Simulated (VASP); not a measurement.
Level of theory: PBE GGA, VASP's PBE PAW potentials (set 64) (plane waves; VASP).

A VASP calculation is set up with these files.

### POSCAR
```
TiN(110) slab
1
    3.0045972811     0.0000000000     0.0000000000
    0.0000000000     4.2491418732     0.0000000000
    0.0000000000     0.0000000000    27.0507296545
Ti N
8 8
Direct
  0.0000000000   0.0000000000   0.3123971969
  0.5000000000   0.5000000000   0.3573102524
  0.0000000000   0.0000000000   0.4171849171
  0.5000000000   0.5000000000   0.4726167812
  0.0000000000   0.0000000000   0.5273832188
  0.5000000000   0.5000000000   0.5828150829
  0.0000000000   0.0000000000   0.6426897476
  0.5000000000   0.5000000000   0.6876028031
  0.5000000000   0.0000000000   0.3603640511
  0.0000000000   0.5000000000   0.3065898960
  0.5000000000   0.0000000000   0.4723127459
  0.0000000000   0.5000000000   0.4171800062
  0.5000000000   0.0000000000   0.5828199938
  0.0000000000   0.5000000000   0.5276872541
  0.5000000000   0.0000000000   0.6934101040
  0.0000000000   0.5000000000   0.6396359489
```

INCAR:
```
EDIFF  =  1E-6
LASPH  =  .TRUE.   ! aspherical one-centre terms
LDIPOL  =  .TRUE.
GGA  =  PE
ENCUT  =  450
LMAXMIX  =  4
ALGO  =  Normal   ! blocked Davidson
SIGMA  =  0.1
LORBIT  =  11   ! lm-projected
IDIPOL  =  3
LREAL  =  .FALSE.   ! projection in real space or not
DIPOL  =  0.5 0.5 0.5
ISMEAR  =  1   ! Methfessel-Paxton
LCHARG  =  .FALSE.
LWAVE  =  .FALSE.
LVHAR  =  .TRUE.
SYSTEM  =  TiN(110) slab
PREC  =  Normal
NELMIN  =  4
NELM  =  100   ! most electronic steps
```

File KPOINTS:
```
Automatic
0
Gamma
9 7 1
0 0 0
```

POTCAR, in this order: Ti_sv N (PBE.64 set). Program: vasp_std. Read from the step before: WAVECAR.

Task: What will the output report for the number of irreducible k-points (NKPTS), largest plane-wave count, number of space-group operations, FFT grid (NGX, NGY, NGZ)?

Result: 
```
Quantity                                       Result
--------------------------------------  -------------
number of irreducible k-points (NKPTS)             20
largest plane-wave count                         7536
number of space-group operations                    8
FFT grid (NGX, NGY, NGZ)                16 × 24 × 140
```

The cell is a thin slab with vacuum, built from TiN (rock salt): (110) face.
